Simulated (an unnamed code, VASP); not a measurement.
# V (V wire along [110], 23 atoms a period): VASP beside the unnamed code, part 2 of 2

One calculation is typed for both programs; each brings its own data sets. How far apart do they land? Of the first pair: The structure shown is the start of the unnamed-code relaxation below; VASP solves that cell, so the two are compared at the walk's first step.

VASP 6.6.1 and the unnamed code.

So far: The structure; the unnamed code: relaxation, PBE.

**3. VASP: single point, PBE, start cell, pair 1**

Level of this step: PBE, no spin polarisation; plane waves and PAW (V_sv) (VASP).

The same cell, functional, mesh and smearing now go to VASP, with its own data sets.

Lines of VASP's logs that name or quote its potential files are left out.

File INCAR:

```
SYSTEM = V
PREC = Accurate
ENCUT = 400
EDIFF = 1E-06
NELM = 120
ISMEAR = -1
SIGMA = 0.05
LREAL = .FALSE.
ALGO = Normal
GGA = PE
NBANDS = 185
LASPH = .TRUE.
LORBIT = 11
LWAVE = .FALSE.
LCHARG = .FALSE.
ISIF = 2
GGA_COMPAT = .FALSE.
KPAR = 4
```

File POSCAR:

```
V
1.0
   15.7700000000      0.0000000000      0.0000000000
    0.0000000000     15.2570000000      0.0000000000
    0.0000000000      0.0000000000      4.2284990000
V
23
Direct
    0.3103994927      0.5000000000      0.0000000000
    0.4051997464      0.3614243298      0.0000000000
    0.5000000000      0.2228485941      0.0000000000
    0.5000000000      0.5000000000      0.0000000000
    0.5948002536      0.3614243298      0.0000000000
    0.6896005073      0.5000000000      0.0000000000
    0.2155992391      0.5000000000      0.5000000000
    0.3103994927      0.3614243298      0.5000000000
    0.3103994927      0.6385756702      0.5000000000
    0.4051997464      0.2228485941      0.5000000000
    0.4051997464      0.5000000000      0.5000000000
    0.4051997464      0.7771514059      0.5000000000
    0.5000000000      0.3614243298      0.5000000000
    0.5000000000      0.6385756702      0.5000000000
    0.5948002536      0.2228485941      0.5000000000
    0.5948002536      0.5000000000      0.5000000000
    0.5948002536      0.7771514059      0.5000000000
    0.6896005073      0.3614243298      0.5000000000
    0.6896005073      0.6385756702      0.5000000000
    0.7844007609      0.5000000000      0.5000000000
    0.4051997464      0.6385756702      0.0000000000
    0.5000000000      0.7771514059      0.0000000000
    0.5948002536      0.6385756702      0.0000000000
```

File KPOINTS:

```
Automatic mesh
0
Gamma
1 1 19
0 0 0
```

PAW data sets: V_sv (PBE family, release 64).

Started as:

```bash
$ mpirun -np 4 vasp_std
```

Numbers of over 12 decimals in the logs are rounded to 6 here.

Output:

```text
[banner, memory and clock lines left out]
running    4 mpi-ranks, on    1 nodes
 distrk:  each k-point on    1 cores,    4 groups
 distr:  one band on    1 cores,    1 groups

 POSCAR found type information on POSCAR V
 POSCAR found :  1 types and      23 ions
|                                                                             |
|               ----> ADVICE to this user running VASP <----                  |
|                                                                             |
|     You have a (more or less) 'large supercell' and for larger cells it     |
|     might be more efficient to use real-space projection operators.         |
|     Therefore, try LREAL= Auto in the INCAR file.                           |
|     Mind: For very accurate calculation, you might also keep the            |
|     reciprocal projection scheme (i.e. LREAL=.FALSE.).                      |
|                                                                             |

 LDA part: xc-table for (Slater+PW92), standard interpolation
 POSCAR, INCAR and KPOINTS ok, starting setup
 FFT: planning ... GRIDC
 FFT: planning ... GRID_SOFT
 FFT: planning ... GRID
 WAVECAR not read
 entering main loop
       N       E                     dE             d eps       ncg     rms          rms(c)
DAV:   1     0.335279224775E+04    0.33528E+04   -0.17495E+05  5004   0.125E+03
DAV:   2    -0.599635606490E+02   -0.34128E+04   -0.33413E+04  3765   0.471E+02
DAV:   3    -0.226292449274E+03   -0.16633E+03   -0.16002E+03  5280   0.103E+02
DAV:   4    -0.233227433842E+03   -0.69350E+01   -0.67500E+01  4920   0.168E+01
DAV:   5    -0.233453994837E+03   -0.22656E+00   -0.22339E+00  4896   0.276E+00    0.764E+01
DAV:   6    -0.400869983333E+03   -0.16742E+03   -0.17766E+03  5310   0.905E+01    0.125E+02
DAV:   7    -0.219393981918E+03    0.18148E+03   -0.17789E+03  5398   0.804E+01    0.664E+01
DAV:   8    -0.215752934558E+03    0.36410E+01   -0.67448E+02  5064   0.584E+01    0.508E+01
DAV:   9    -0.194315364649E+03    0.21438E+02   -0.18873E+02  5064   0.323E+01    0.334E+01
DAV:  10    -0.187346685787E+03    0.69687E+01   -0.54274E+01  4920   0.153E+01    0.203E+01
DAV:  11    -0.185772286774E+03    0.15744E+01   -0.65834E+00  5072   0.810E+00    0.161E+01
DAV:  12    -0.185175035141E+03    0.59725E+00   -0.25523E+00  4984   0.587E+00    0.145E+01
DAV:  13    -0.184285414257E+03    0.88962E+00   -0.18016E+00  4840   0.496E+00    0.111E+01
DAV:  14    -0.182942046804E+03    0.13434E+01   -0.93887E+00  4856   0.105E+01    0.582E+00
[...]
DAV:  26    -0.182715248804E+03   -0.16336E-03   -0.17286E-04  4856   0.464E-02    0.186E-02
DAV:  27    -0.182715434574E+03   -0.18577E-03   -0.42037E-05  4288   0.215E-02    0.131E-02
DAV:  28    -0.182715613759E+03   -0.17918E-03   -0.35524E-05  4048   0.153E-02    0.209E-02
DAV:  29    -0.182715730710E+03   -0.11695E-03   -0.32088E-05  4216   0.163E-02    0.541E-03
DAV:  30    -0.182715778480E+03   -0.47770E-04   -0.71040E-06  3752   0.781E-03    0.637E-03
DAV:  31    -0.182715795455E+03   -0.16975E-04   -0.30178E-06  3096   0.599E-03    0.237E-03
DAV:  32    -0.182715798243E+03   -0.27882E-05   -0.48584E-07  2680   0.241E-03    0.907E-04
DAV:  33    -0.182715798830E+03   -0.58748E-06   -0.14544E-07  2376   0.102E-03
   1 F= -.18271580E+03 E0= -.18255345E+03  d E =-.324696E+00
```

Hardware: 4 MPI ranks of Intel Xeon 6975P-C (Granite Rapids), shared host.

Parts of OUTCAR (step 3):

```text
ion  position               nearest neighbor table
   1  0.310  0.500  0.000-   2 2.59  21 2.59   7 2.59   7 2.59  11 2.59  11 2.59
   2  0.405  0.361  0.000-   4 2.59   1 2.59  13 2.59  13 2.59   8 2.59   8 2.59   3 2.59
   3  0.500  0.223  0.000-  10 2.59  15 2.59  10 2.59  15 2.59   2 2.59   5 2.59
   4  0.500  0.500  0.000-   2 2.59   5 2.59  21 2.59  23 2.59  11 2.59  16 2.59  11 2.59  16 2.59

  LATTYP: Found a simple orthorhombic cell.
 ALAT       =     4.2284990000
 B/A-ratio  =     3.6081361258
 C/A-ratio  =     3.7294557714

 Subroutine GETGRP returns: Found  8 space group operations
 (whereof  8 operations were pure point group operations)

The static configuration has the point symmetry D_2h.

 Found     10 irreducible k-points:

   k-points           NKPTS =     10   k-points in BZ     NKDIM =     10   number of bands    NBANDS=    185

   dimension x,y,z NGX =   108 NGY =  100 NGZ =   28
   dimension x,y,z NGXF=   216 NGYF=  200 NGZF=   56

   ENCUT  =  400.0 eV  29.40 Ry    5.42 a.u.  25.72 24.88  6.90*2*pi/ulx,y,z

   NELECT =     299.0000    total number of electrons

 k-points in reciprocal lattice and weights: Automatic mesh
   0.00000000  0.00000000  0.00000000       0.053
   0.00000000  0.00000000  0.05263158       0.105
   0.00000000  0.00000000  0.10526316       0.105
   0.00000000  0.00000000  0.15789474       0.105
   0.00000000  0.00000000  0.21052632       0.105
   0.00000000  0.00000000  0.26315789       0.105
   0.00000000  0.00000000  0.31578947       0.105
   0.00000000  0.00000000  0.36842105       0.105
   0.00000000  0.00000000  0.42105263       0.105
   0.00000000  0.00000000  0.47368421       0.105

 average (electrostatic) potential at core
       1 -79.3528       2 -79.2845       3 -79.2564       4 -79.2629       5 -79.2845
       6 -79.3528       7 -79.4237       8 -79.4463       9 -79.4463      10 -79.5927
      11 -79.2993      12 -79.5927      13 -79.3276      14 -79.3276      15 -79.5927
      16 -79.2993      17 -79.5927      18 -79.4463      19 -79.4463      20 -79.4237
      21 -79.2845      22 -79.2564      23 -79.2845

 E-fermi :   0.7614

 k-point     1 :       0.0000    0.0000    0.0000
  band No.  band energies     occupation
    ...
    147       0.5378      1.97739
    148       0.6968      1.56875
    149       0.7174      1.41346
    150       0.7505      1.10815
    151       0.7817      0.79914
    152       0.8527      0.27744
    153       0.8828      0.16199
    154       0.9035      0.11019
    155       0.9116      0.09445
    156       1.0010      0.01645
    ...

 k-point     2 :       0.0000    0.0000    0.0526
  band No.  band energies     occupation
    ...
    147       0.5358      1.97825
    148       0.6672      1.73603
    149       0.7179      1.40954
    150       0.7480      1.13325
    151       0.7499      1.11465
    152       0.8377      0.35722
    153       0.8456      0.31314
    154       0.9096      0.09809
    155       0.9115      0.09461
    156       1.0448      0.00688
    ...

 k-point     3 :       0.0000    0.0000    0.1053
  band No.  band energies     occupation
    ...
    148       0.6002      1.92335
    149       0.6981      1.55967
    150       0.7083      1.48573
    151       0.7656      0.95802
    152       0.7887      0.73288
    153       0.8346      0.37529
    154       0.8974      0.12342
    155       0.9517      0.04349
    156       1.0858      0.00304
    157       1.1201      0.00153
    ...

  Total      -29.4271385    -29.6601475    -34.7140349      0.0000000      0.0000000      0.0000000
  in kB      -46.3416554    -46.7085965    -54.6674236      0.0000000      0.0000000      0.0000000
  external PRESSURE =     -49.2392251 kB  Pullay stress =       0.0000000 kB

  energy-cutoff  :      400.00
  volume of cell :     1017.39
      direct lattice vectors                 reciprocal lattice vectors
    15.770000000  0.000000000  0.000000000     0.063411541  0.000000000  0.000000000
     0.000000000 15.257000000  0.000000000     0.000000000  0.065543685  0.000000000
     0.000000000  0.000000000  4.228499000     0.000000000  0.000000000  0.236490537

 POSITION                                       TOTAL-FORCE (eV/Angst)
 -----------------------------------------------------------------------------------
      4.89500      7.62850      0.00000        -0.259757     -0.000000      0.000000
      6.39000      5.51425      0.00000        -0.011347     -0.863138     -0.000000
      7.88500      3.40000      0.00000        -0.000000      0.783620     -0.000000
      7.88500      7.62850      0.00000        -0.000000     -0.000000      0.000000
      9.38000      5.51425      0.00000         0.011347     -0.863138     -0.000000
     10.87500      7.62850      0.00000         0.259757     -0.000000      0.000000
      3.40000      7.62850      2.11425         2.230473     -0.000000      0.000000
      4.89500      5.51425      2.11425         0.267617      0.933391     -0.000000
      4.89500      9.74275      2.11425         0.267617     -0.933391     -0.000000
      6.39000      3.40000      2.11425         1.229614      1.245607      0.000000
      6.39000      7.62850      2.11425        -0.934497     -0.000000      0.000000
      6.39000     11.85700      2.11425         1.229614     -1.245607      0.000000
      7.88500      5.51425      2.11425        -0.000000     -0.513821      0.000000
      7.88500      9.74275      2.11425        -0.000000      0.513821     -0.000000
      9.38000      3.40000      2.11425        -1.229614      1.245607      0.000000
      9.38000      7.62850      2.11425         0.934497     -0.000000      0.000000
      9.38000     11.85700      2.11425        -1.229614     -1.245607      0.000000
     10.87500      5.51425      2.11425        -0.267617      0.933391      0.000000
     10.87500      9.74275      2.11425        -0.267617     -0.933391     -0.000000
     12.37000      7.62850      2.11425        -2.230473     -0.000000      0.000000
      6.39000      9.74275      0.00000        -0.011347      0.863138      0.000000
      7.88500     11.85700      0.00000        -0.000000     -0.783620      0.000000
      9.38000      9.74275      0.00000         0.011347      0.863138      0.000000
 -----------------------------------------------------------------------------------
    total drift:                                0.000000     -0.000000      0.000000

  FREE ENERGIE OF THE ION-ELECTRON SYSTEM (eV)
  ---------------------------------------------------
  free  energy   TOTEN  =      -182.7157988303 eV

  energy  without entropy=     -182.3911024642  energy(sigma->0) =     -182.55345065

 total charge
# of ion       s       p       d       tot
------------------------------------------
    1        2.322   6.179   3.033  11.534
    2        2.334   6.197   3.064  11.595
    3        2.342   6.111   3.120  11.574
    4        2.342   6.240   3.063  11.644
    5        2.334   6.197   3.064  11.595
    6        2.322   6.179   3.033  11.534
    7        2.344   6.031   3.112  11.487
    8        2.323   6.101   3.082  11.506
    9        2.323   6.101   3.082  11.506
   10        2.318   6.066   3.080  11.464
   11        2.340   6.238   3.051  11.629
   12        2.318   6.066   3.080  11.464
   13        2.335   6.236   3.056  11.626
   14        2.335   6.236   3.056  11.626
   15        2.318   6.066   3.080  11.464
   16        2.340   6.238   3.051  11.629
   17        2.318   6.066   3.080  11.464
   18        2.323   6.101   3.082  11.506
   19        2.323   6.101   3.082  11.506
   20        2.344   6.031   3.112  11.487
   21        2.334   6.197   3.064  11.595
   22        2.342   6.111   3.120  11.574
   23        2.334   6.197   3.064  11.595
--------------------------------------------------
tot         53.606 141.285  70.709 265.600

[... 3 further parts left out ...]
```

This run has no spin polarisation, so a moment on V, if there is one, isn't seen. Its electron count is odd, so without a moment it is a metal by construction.

**4. Comparison**

Known differences besides the potentials themselves: the cutoff is 420 eV in the unnamed code and 400 eV in VASP. Total energies have different zeros and are not compared.

Forces on 7 of the 23 atoms, those with the largest forces and the largest differences (eV/Å; atoms numbered as in POSCAR):

```
atom        unnamed x, y, z           VASP x, y, z
  V7    2.256, 0.000, 0.000    2.230, 0.000, 0.000
  V9   0.282, -0.941, 0.000   0.268, -0.933, 0.000
 V10    1.242, 1.262, 0.000    1.230, 1.246, 0.000
 V12   1.242, -1.262, 0.000   1.230, -1.246, 0.000
 V15   -1.242, 1.262, 0.000   -1.230, 1.246, 0.000
 V17  -1.242, -1.262, 0.000  -1.230, -1.246, 0.000
 V20   -2.256, 0.000, 0.000   -2.230, 0.000, 0.000
```

The forces differ by 8.3 meV/Å r.m.s., which is 1.2 % of the r.m.s. force of 0.687 eV/Å (both taken over all components).

**5. The unnamed code: relaxation, PBE**

This run makes the geometry at which the two programs are then compared. The cell compared in this pair holds 959.93 Å³, against 1017.39 Å³ for the pair before.

The structure compared here is the end of the unnamed-code relaxation.

This is the run of step 2 again, met here at its other cell.

**6. VASP: single point, PBE, cell relaxed in part, pair 2**

The same cell, functional, mesh and smearing now go to VASP, with its own data sets.

Changes to INCAR since step 3:

```diff
@@ -2,3 +2,3 @@
 PREC = Accurate
-ENCUT = 400
+ENCUT = 500
 EDIFF = 1E-06
```

File POSCAR:

```
V
1.0
   15.7700000000      0.0000000000      0.0000000000
    0.0000000000     15.2570000000      0.0000000000
    0.0000000000      0.0000000000      3.9896933943
V
23
Direct
    0.3115008064      0.5000000000      0.0000000000
    0.4036333124      0.3571818305      0.0000000000
    0.5000000000      0.2247290917      0.0000000000
    0.5000000000      0.5000000000      0.0000000000
    0.5963666876      0.3571818305      0.0000000000
    0.6884991936      0.5000000000      0.0000000000
    0.2283084324      0.5000000000      0.5000000000
    0.3043687743      0.3708088544      0.5000000000
    0.3043687743      0.6291911456      0.5000000000
    0.4129949200      0.2327933439      0.5000000000
    0.4025536479      0.5000000000      0.5000000000
    0.4129949200      0.7672066561      0.5000000000
    0.5000000000      0.3638939318      0.5000000000
    0.5000000000      0.6361060682      0.5000000000
    0.5870050800      0.2327933439      0.5000000000
    0.5974463521      0.5000000000      0.5000000000
    0.5870050800      0.7672066561      0.5000000000
    0.6956312257      0.3708088544      0.5000000000
    0.6956312257      0.6291911456      0.5000000000
    0.7716915676      0.5000000000      0.5000000000
    0.4036333124      0.6428181695      0.0000000000
    0.5000000000      0.7752709083      0.0000000000
    0.5963666876      0.6428181695      0.0000000000
```

KPOINTS is that of step 3.

Started as:

```bash
$ mpirun -np 4 vasp_std
```

Output:

```text
[banner, memory and clock lines left out]
running    4 mpi-ranks, on    1 nodes
[...]
[... a notice as in an earlier step ...]

 LDA part: xc-table for (Slater+PW92), standard interpolation
 POSCAR, INCAR and KPOINTS ok, starting setup
[...]
entering main loop
       N       E                     dE             d eps       ncg     rms          rms(c)
DAV:   1     0.422297674883E+04    0.42230E+04   -0.18536E+05  4652   0.148E+03
DAV:   2    -0.853972849082E+01   -0.42315E+04   -0.41451E+04  3704   0.527E+02
DAV:   3    -0.221912548218E+03   -0.21337E+03   -0.20602E+03  5263   0.129E+02
DAV:   4    -0.230960282865E+03   -0.90477E+01   -0.88492E+01  4968   0.209E+01
[...]
DAV:  31    -0.185410135440E+03   -0.12963E-04   -0.19286E-06  2912   0.432E-03    0.293E-03
DAV:  32    -0.185410137442E+03   -0.20023E-05   -0.52512E-07  2712   0.198E-03    0.994E-04
DAV:  33    -0.185410137585E+03   -0.14348E-06   -0.15187E-07  2360   0.131E-03
   1 F= -.18541014E+03 E0= -.18527368E+03  d E =-.272908E+00
```

OUTCAR, selected parts (step 6):

```text
  Total       -0.0366462      0.1251172      0.1946105      0.0000000     -0.0000000      0.0000000
  in kB       -0.0611644      0.2088272      0.3248153      0.0000000     -0.0000000      0.0000000
  external PRESSURE =       0.1574927 kB  Pullay stress =       0.0000000 kB

 POSITION                                       TOTAL-FORCE (eV/Angst)
 -----------------------------------------------------------------------------------
      4.91237      7.62850      0.00000         0.023628      0.000000      0.000000
      6.36530      5.44952      0.00000         0.004957      0.025314     -0.000000
      7.88500      3.42869      0.00000        -0.000000     -0.026160      0.000000
      7.88500      7.62850      0.00000        -0.000000      0.000000      0.000000
      9.40470      5.44952      0.00000        -0.004957      0.025314      0.000000
     10.85763      7.62850      0.00000        -0.023628      0.000000     -0.000000
      3.60042      7.62850      1.99485        -0.098494      0.000000      0.000000
      4.79990      5.65743      1.99485         0.023482     -0.045898      0.000000
      4.79990      9.59957      1.99485         0.023482      0.045898     -0.000000
      6.51293      3.55173      1.99485        -0.025013     -0.033153      0.000000
      6.34827      7.62850      1.99485         0.041217      0.000000      0.000000
      6.51293     11.70527      1.99485        -0.025013      0.033153     -0.000000
      7.88500      5.55193      1.99485        -0.000000      0.053450      0.000000
      7.88500      9.70507      1.99485        -0.000000     -0.053450      0.000000
[...]
-----------------------------------------------------------------------------------
    total drift:                                0.000000      0.000000     -0.000000

  FREE ENERGIE OF THE ION-ELECTRON SYSTEM (eV)
  ---------------------------------------------------
  free  energy   TOTEN  =      -185.4101375855 eV

  energy  without entropy=     -185.1372292406  energy(sigma->0) =     -185.27368341

[... 1 part as in an earlier step ...]

[... 2 further parts left out ...]
[key lines of the parts left out:]
E-fermi :   0.9349
```

**7. Comparison**

What differs besides the data sets and the points named for the pairs above, as far as they apply: the cutoff is 420 eV in the unnamed code and 500 eV in VASP; the unnamed code's pressure holds a Pulay correction, VASP's none. Total energies have different zeros and are not compared.

Compared:

```
      quantity  unnamed  VASP  difference
pressure (GPa)   -0.04  0.02       -0.06
```

Forces on 7 of the 23 atoms, those with the largest forces and the largest differences (eV/Å; atoms numbered as in POSCAR):

```
atom        unnamed x, y, z           VASP x, y, z
  V7   -0.017, 0.000, 0.000   -0.098, 0.000, 0.000
  V9   0.012, -0.006, 0.000    0.023, 0.046, 0.000
 V13    0.000, 0.028, 0.000    0.000, 0.053, 0.000
 V14   0.000, -0.028, 0.000   0.000, -0.053, 0.000
 V18   -0.012, 0.006, 0.000  -0.023, -0.046, 0.000
 V19  -0.012, -0.006, 0.000   -0.023, 0.046, 0.000
 V20    0.017, 0.000, 0.000    0.098, 0.000, 0.000
```

The forces differ by 23 meV/Å r.m.s., which is 82.9 % of the r.m.s. force of 0.027 eV/Å (both taken over all components).

**8. Outcome**

| Property | Result |
| --- | --- |
| r.m.s. force difference (single point, PBE, start cell, pair 1) | 1.2 % of the r.m.s. force |
| r.m.s. force difference (single point, PBE, cell relaxed in part, pair 2) | 23 meV/Å |

In words: The r.m.s. force difference is 23 meV/Å (single point, PBE, cell relaxed in part, pair 2), beyond the 12 meV/Å picked in this series as the mark of a large difference. What causes the difference of the single point, PBE, cell relaxed in part, pair 2 pair stays open here. How closely two codes agree says nothing of how well the functional describes the real material.

[Lines on the potential files, build, host, timing and source positions are cut from VASP's logs without a mark.]

[Logs are printed without paths, hosts, clocks, repeated set-up lines and the standing remarks that a program may print on its own settings, such as how far it seeks lower states.]

[Hosts, paths, dates, database ids (printed as entryN), source tags and the programs' standing remarks are cut or masked in the printed files.]

[VASP runs that did not converge can be left out without a line of their own.]
